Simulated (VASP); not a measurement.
Here is the system:

```
Sc
1.0
    1.49182    -2.58391     0.00000
    1.49182     2.58391     0.00000
    0.00000     0.00000     4.59686
Sc
2
Direct
  0.33333   0.66667   0.25000
  0.66667   0.33333   0.75000
```

Level of theory: PBE GGA, VASP's PBE PAW potentials (set 64) (plane waves; VASP). Numerical set-up: 500 eV cut-off, 14×14×8 Γ-centred mesh, first-order Methfessel-Paxton smearing of 0.10 eV, potentials Sc_sv.

Energy and stress use the plane-wave basis of the starting cell.

Problem. The ions, cell shape and volume at an external pressure of 45.0 GPa are relaxed. Which structure does the run end with?

Solution. 
```
Sc
1.0
    1.43804    -2.49076     0.00000
    1.43804     2.49076     0.00000
    0.00000     0.00000     4.47379
Sc
2
Direct
  0.33333   0.66667   0.25000
  0.66667   0.33333   0.75000
```
Space group P6_3/mmc (194), at a tolerance of 0.03 Å.

Problem. How do energy and volume change from the first to the last step?

Solution. The energy (σ→0) changes by +393.5 meV/atom and the volume by -9.6 %, in 9 ionic steps.

The compound is Sc in the hcp structure. This run relaxes it under an external pressure of 45 GPa, from a cell already compressed to about 30 GPa, so the changes aren't counted from zero pressure. At 45 GPa real scandium is no longer hcp but has an incommensurate host-guest structure, so the hcp cell here is a hypothetical continuation of the ambient phase. Symmetry was kept, so distortions that lower it aren't found.
